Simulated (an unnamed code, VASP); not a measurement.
# CmSe2 in two plane-wave programs, part 2 of 2

Aim: how closely do two programs agree when they are given the same cell, functional and k mesh?

VASP 6.6.1 and the unnamed code.

So far: The starting structure; VASP: single point, PBE.

In doubt: an open 5f shell, unless half filled, can sit in one of many states, so energies may not be the lowest and differences between runs may mislead.

## 3. The unnamed code: single point, PBE

Level of this step: the unnamed code beside VASP: Kohn-Sham DFT, plane waves, PBE (unnamed code).

The unnamed code runs on its default PAW (the set named soft_2) files.

The same cell, functional, mesh and smearing now go to the unnamed code, which takes its cutoff from its data sets.

Contents of input.yaml:

```yaml
crystal:
  lattice:
    - [4.096, 0.0, 0.0]
    - [0.0, 4.096, 0.0]
    - [0.0, 0.0, 8.369]
  atoms:
    - { symbol: Cm, position: [0.0, 0.5, 0.73], spin: 7.0 }
    - { symbol: Cm, position: [0.5, 0.0, 0.27], spin: 7.0 }
    - { symbol: Se, position: [0.0, 0.5, 0.37] }
    - { symbol: Se, position: [0.5, 0.0, 0.63] }
    - { symbol: Se, position: [0.5, 0.5, 0.0] }
    - { symbol: Se, position: [0.0, 0.0, 0.0] }
hamiltonian:
  xc: pbe
  pseudopotentials: { kind: paw }
magnetization:
  spin_polarized: true
kpoints:
  mp_grid: { grid: [7, 7, 4] }
scf:
  occupations: { method: fermi_dirac, width: 0.05 }
  n_extra_bands: 14
output:
  forces: true
  stress: true
  eigenvalues: true
```

Command:

```
dft run input.yaml --threads 4 --pin off --max-ram 9216MiB --backend cpu --events-out ev --progress --plain --runs-dir out
```

Numbers of over 12 decimals in the logs are rounded to 6 here.

The log of the run:

```text
Warning: the band count 64 (scf.n_extra_bands) hosts the net moment |M| = 14.0000 μB (N_el = 100) but caps the reachable moment at 2·n_bands − N_el = 28.0000 μB, below the 69 bands that the automatic rule leaves for it — a moment growing past the seed, or the majority channel's smearing tail, pins there with fewer empty majority states than that count leaves; raise or omit scf.n_extra_bands unless the cap is intended
scf.n_extra_bands = 14 over 50 filled bands (N_el = 100.0): the run solves 64 bands
Engine: dft, aarch64-unknown-linux-gnu
Pseudopotentials: kind: paw
Pseudopotential: Cm, paw, valence charge 18, recommended cutoff 420 eV (normal), Cm.paw
Pseudopotential: Se, paw, valence charge 16, recommended cutoff 420 eV (normal), Se.paw
Functional definition: PBE
  parameter kappa = 0.804
  parameter beta = 0.066725
  exchange = pbe_x(kappa = kappa, mu = beta*pi^2/3)
  correlation = pbe_c(beta = beta)
Crystal: 6 atoms, lattice volume = 140.409 Å³
Basis set: ecut = 420 eV, 2731 PW (Γ), exchange–correlation on 60×60×120 points (8 copies of the dense FFT grid, shifted against one another)
Bands: 64, of which v1, the nominal top of the filled ones, is band 50 counted from 1 (49 counted from 0)
Symmetry: 16 space group operations
Space group: P4/nmm (ITA 129), of the structure as read, at distance tolerance 5.2e-5 Å
Magnetic group: BNS 129.411 (UNI 1071), of the structure as read, at distance tolerance 5.2e-5 Å
k-points: 30 of 196
Non-local potential: Cm, projectors of the file, l = 0: 3, l = 1: 2, l = 2: 2, l = 3: 3
Non-local potential: Se, projectors of the file, l = 0: 2, l = 1: 2, l = 2: 3, l = 3: 1
PAW form: soft (Blöchl's): semilocal exchange-correlation on the pseudo side does not see the compensation charge
PAW one-centre angular grid: Cm, 590 points (default); XC on 64 Gauss nodes
PAW one-centre angular grid: Se, 590 points (default); XC on 64 Gauss nodes
Initial density: superposition of atomic densities (chi_scale 0.1, normalization cell, long waves kept (reshape's long-wave potential 0.34 eV rms))
Starting moments: Σ|m| = 14 μB on 2 of 6 sites
Initial wavefunctions: pseudopotential atomic-orbital guess
Functional: x = pbe(κ = 0.804, μ = 0.219515), c = pbe(β = 0.066725)
SCF iter   1: F=—  HF=-54281.350379 eV  |F-HF|=—  |Δ(HF+E_count)|=         —  Δρ=5.20e-2 (↑5.17e-2 ↓5.20e-2)  dr2=4.99e1  dr2_m=3.29e-2  M=13.435 μB ∫|m|=13.932 μB  β_m=0.30  ethr=3.10e-3  ⟨swp⟩=5.9  Hψ=12858  notcnv=0  defer=1
Mixer restart at iter 1: flushing history
preconditioner: auto → Kerker (q_TF=auto, 2.578 Å⁻¹)  [metal: Δε(μ)=0.005 eV  Ē_g=6.158 eV  σ=0.050 eV  W_gap=0.03  n_scr=38 (ndim 8)  ℏωp=20.8 eV  f_vac=0.000  D(μ)=7.22/eV (n_scr^D=56)]
spin=Collinear: Kerker preconditioning applied to the charge; magnetization (m = ρ↑ − ρ↓) channel mixes plain (no charge-response kernel on spin).
SCF iter   2: F=—  HF=-54277.832892 eV  |F-HF|=—  |Δ(HF+E_count)|=    3.52e0  Δρ=3.61e-2 (↑3.14e-2 ↓3.61e-2)  dr2=2.41e1  dr2_m=3.48e-2  M=13.345 μB ∫|m|=13.724 μB  β_m=0.53  ethr=3.10e-3  ⟨swp⟩=2.1  Hψ=7021  notcnv=0  defer=68
SCF iter   3: F=—  HF=-54274.043170 eV  |F-HF|=—  |Δ(HF+E_count)|=    3.79e0  Δρ=1.04e-2 (↑1.01e-2 ↓1.04e-2)  dr2=3.06e0  dr2_m=6.08e-3  M=13.502 μB ∫|m|=13.578 μB  β_m=0.61  ethr=3.10e-3  ⟨swp⟩=3.0  Hψ=8047  notcnv=0  defer=99
SCF iter   4: F=—  HF=-54273.425711 eV  |F-HF|=—  |Δ(HF+E_count)|=   6.17e-1  Δρ=9.32e-3 (↑5.16e-3 ↓9.32e-3)  dr2=5.30e-1  dr2_m=1.44e-2  M=13.663 μB ∫|m|=13.778 μB  β_m=0.81  ethr=3.06e-3  ⟨swp⟩=2.2  Hψ=5493  notcnv=0  defer=122
SCF iter   5: F=—  HF=-54273.799473 eV  |F-HF|=—  |Δ(HF+E_count)|=   3.74e-1  Δρ=5.12e-3 (↑2.23e-3 ↓5.12e-3)  dr2=1.01e-1  dr2_m=1.20e-2  M=13.804 μB ∫|m|=13.997 μB  β_m=0.88  ethr=5.30e-4  ⟨swp⟩=2.5  Hψ=6851  notcnv=0  defer=117
SCF iter   6: F=—  HF=-54273.801376 eV  |F-HF|=—  |Δ(HF+E_count)|=   1.90e-3  Δρ=2.30e-3 (↑2.30e-3 ↓1.25e-3)  dr2=3.73e-2  dr2_m=7.08e-4  M=13.841 μB ∫|m|=14.074 μB  β_m=0.85  ethr=1.01e-4  ⟨swp⟩=2.2  Hψ=7405  notcnv=0  defer=117
SCF iter   7: F=—  HF=-54273.799382 eV  |F-HF|=—  |Δ(HF+E_count)|=   1.99e-3  Δρ=8.14e-4 (↑5.39e-4 ↓8.14e-4)  dr2=1.01e-2  dr2_m=2.42e-4  M=13.837 μB ∫|m|=14.052 μB  β_m=0.88  ethr=3.73e-5  ⟨swp⟩=2.0  Hψ=7227  notcnv=0  defer=115
SCF iter   8: F=—  HF=-54273.797845 eV  |F-HF|=—  |Δ(HF+E_count)|=   1.54e-3  Δρ=4.55e-4 (↑3.09e-4 ↓4.55e-4)  dr2=2.56e-3  dr2_m=8.77e-5  M=13.837 μB ∫|m|=14.054 μB  β_m=0.94  ethr=1.01e-5  ⟨swp⟩=2.9  Hψ=6179  notcnv=0  defer=115
SCF iter   9: F=—  HF=-54273.797944 eV  |F-HF|=—  |Δ(HF+E_count)|=   9.91e-5  Δρ=2.06e-4 (↑2.06e-4 ↓1.69e-4)  dr2=2.09e-4  dr2_m=1.82e-6  M=13.832 μB ∫|m|=14.050 μB  β_m=0.79  ethr=2.56e-6  ⟨swp⟩=2.0  Hψ=6810  notcnv=0  defer=115
SCF iter  10: F=—  HF=-54273.797935 eV  |F-HF|=—  |Δ(HF+E_count)|=   8.58e-6  Δρ=6.03e-5 (↑6.03e-5 ↓5.93e-5)  dr2=1.79e-5  dr2_m=1.07e-6  M=13.831 μB ∫|m|=14.046 μB  β_m=0.89  ethr=2.09e-7  ⟨swp⟩=2.0  Hψ=6875  notcnv=0  defer=115
SCF iter  11: F=—  HF=-54273.797926 eV  |F-HF|=—  |Δ(HF+E_count)|=   9.16e-6  Δρ=2.63e-5 (↑2.63e-5 ↓1.88e-5)  dr2=3.13e-6  dr2_m=1.64e-7  M=13.830 μB ∫|m|=14.046 μB  β_m=0.92  ethr=1.79e-8  ⟨swp⟩=2.0  Hψ=6774  notcnv=0  defer=115
SCF iter  12: F=—  HF=-54273.797928 eV  |F-HF|=—  |Δ(HF+E_count)|=   1.58e-6  Δρ=7.86e-6 (↑7.86e-6 ↓6.91e-6)  dr2=3.74e-7  dr2_m=1.24e-8  M=13.830 μB ∫|m|=14.046 μB  β_m=0.92  ethr=3.13e-9  ⟨swp⟩=2.0  Hψ=6777  notcnv=0  defer=115
SCF iter  13: F=—  HF=-54273.797928 eV  |F-HF|=—  |Δ(HF+E_count)|=   1.45e-7  Δρ=6.84e-6 (↑4.40e-6 ↓6.84e-6)  dr2=2.82e-7  dr2_m=4.51e-9  M=13.830 μB ∫|m|=14.046 μB  β_m=0.96  ethr=3.74e-10  ⟨swp⟩=2.0  Hψ=6779  notcnv=0  defer=115
SCF iter  14: F=-54273.797928 eV  HF=-54273.797928 eV  |F-HF|=1.14e-8  |Δ(HF+E_count)|=   2.35e-8  Δρ=2.33e-6 (↑1.88e-6 ↓2.33e-6)  dr2=2.44e-8  dr2_m=2.14e-10  M=13.830 μB ∫|m|=14.046 μB  ethr=1.00e-10  ⟨swp⟩=8.0  Hψ=16208  notcnv=0
SCF 1 converged in 14 iterations: F = -54273.797928 eV  dr2 = 2.44e-8
  greatest PAW one-centre occupation: 1.000 electrons in one spin orbital (limit 2), on the Se atom at site 5 (counted from 0), in its partial waves of l = 2
SCF converged after 14 iterations
Magnetization: 13.8301 μB (56.9151 up, 43.0849 down)
Absolute magnetization: 14.0404 μB (∫|ρ↑−ρ↓|, with the PAW one-centre terms)
Spin contamination: 0.1347 ħ² per cell (⟨S²⟩ above its minimum at these occupations)
Per-site moments (μB) at R_I (Å): [(6.693467, 1.242796), (6.693467, 1.2427965), (-0.00412909, 1.242796), (-0.00412909, 1.2427965), (-0.030252, 1.194728), (-0.030252, 1.194728)]
Free energy (F): -54273.797928 eV
Harris-Foulkes:  -54273.797928 eV  (|F-HF|=1.14e-8)
Internal energy: -54273.785418 eV  (E = F + TS)
E sigma→0 (E₀):  -54273.791673 eV
Entropy (-TS):   -0.012509 eV (-2.085 meV/atom)
Fermi energy:    13.090730 eV
--- Per-component energies (eV) ---
  E_band       = -1253.745003
  E_kinetic    = 1190.773420
  E_local      = -12130.527314  (includes V_loc(G=0)·N_el)
  E_nonlocal   = -813.414220
  E_hartree    = 5683.006275
  E_xc         = -771.814682
  E_vxc        = -781.259489  (∫ρ·V_xc dr)
  E_paw        = -35460.743345  (= ΣΔE_a)
  E_vpaw       = -85.327005  (= ΣTr[D̂ρ^β])
  E_aug_tail   = -0.002458  (compensation charges beyond the density's cutoff)
  E_ewald      = -11971.063094
  E_smearing   = -0.012509  (= −TS)
  E_closure    = -0.000000  (closes the sum)
  Σ components = -54273.797928   (vs F -54273.797928, Δ=0.00e0)
--- Forces (eV/Å), atoms counted from 1 ---
  atom   1  Cm     0.00000000     0.00000000    -0.33932860
  atom   2  Cm     0.00000000     0.00000000     0.33932860
  atom   3  Se     0.00000000     0.00000000    -0.11077908
  atom   4  Se     0.00000000     0.00000000     0.11077908
  atom   5  Se     0.00000000     0.00000000    -0.00000000
  atom   6  Se     0.00000000     0.00000000     0.00000000
  max |Σ_I F_I| component: 0.00e0 eV/Å
--- Stress (GPa, compression-positive) ---
        1.554442       0.000000       0.000000
        0.000000       1.554442       0.000000
        0.000000       0.000000       2.670219
  P = ⅓ Tr σ = 1.9264 GPa (19.264 kbar)
--- Band table (eV; the first three rows and the last of 60) ---
  k-point 0 ↑: bands = [... 46 lower, 10.2424, 10.3383, 10.3441, 10.3441, 10.9748, 11.2800, 11.2800, 12.5285, ... 10 higher]
  k-point 1 ↑: bands = [... 46 lower, 10.2300, 10.3637, 10.3926, 10.3926, 10.8978, 11.2360, 11.2360, 11.8654, ... 10 higher]
  k-point 2 ↑: bands = [... 46 lower, 10.2547, 10.4149, 10.4323, 10.4323, 10.8224, 11.1912, 11.1912, 11.2139, ... 10 higher]
  k-point 29 ↓: bands = [... 46 lower, 13.9821, 14.0164, 14.0284, 14.0415, 14.0919, 14.1066, 14.2222, 14.2451, ... 10 higher]
```

Wall time 20 s (4 threads of Arm Neoverse V2, shared host); peak memory 0.78 GiB.

Reading the cycles: dr2 is the Hartree energy of the density residual (eV), the measure of convergence; HF is the Harris–Foulkes estimate of the energy, which meets the free energy F at convergence.

The run ends at a pressure of 1.93 GPa, with forces up to 0.34 eV/Å.

## 4. Differences

Known differences besides the potentials themselves: the data sets hold 100 valence electrons in the unnamed code (default PAW (the set named soft_2) files) and 60 in VASP; the cutoff is 420 eV in the unnamed code and 400 eV in VASP; VASP leaves aspherical gradient terms in its spheres out (LASPH is not set), the unnamed code keeps them; site moments are counted in spheres of each program's own size. Total energies have different zeros and are not compared.

Compared:

```tsv
quantity	unnamed code	VASP	difference
pressure (GPa)	1.93	1.73	+0.20
pressure without the unnamed code's Pulay correction (GPa)	1.87	1.73	+0.14
total moment (μB)	13.83	13.86	-0.03
moment on Cm1 (μB)	6.69	6.70	-0.01
moment on Cm2 (μB)	6.69	6.70	-0.01
```

Forces (eV/Å; atoms numbered as in POSCAR):

```tsv
atom	unnamed code x, y, z	VASP x, y, z
Cm1	0.000, 0.000, -0.339	0.000, 0.000, -0.314
Cm2	0.000, 0.000, 0.339	0.000, 0.000, 0.314
Se3	0.000, 0.000, -0.111	0.000, 0.000, -0.098
Se4	0.000, 0.000, 0.111	0.000, 0.000, 0.098
Se5	0.000, 0.000, 0.000	0.000, 0.000, 0.000
Se6	0.000, 0.000, 0.000	0.000, 0.000, 0.000
```

The forces differ by 9.6 meV/Å r.m.s., which is 8.8 % of the r.m.s. force of 0.11 eV/Å (both taken over all components). VASP's last cycles still show a density residual of 5e-03, so its state may not be settled. The unnamed code's pressure holds a Pulay correction of 0.06 GPa; VASP's holds none.

## 5. Results

| Property | Result |
| --- | --- |
| r.m.s. force difference (single point, PBE) | 9.6 meV/Å |

What this shows: The r.m.s. force difference is 9.6 meV/Å (single point, PBE), within the 12 meV/Å picked in this series as the mark of a large difference. How closely two codes agree says nothing of how well the functional describes the real material.

[Lines on the potential files, build, host, timing and source positions are cut from VASP's logs without a mark.]

[Logs are printed without paths, hosts, clocks, repeated set-up lines and the standing remarks that a program may print on its own settings, such as how far it seeks lower states.]

[Hosts, paths, dates, database ids (printed as entryN), source tags and the programs' standing remarks are cut or masked in the printed files.]
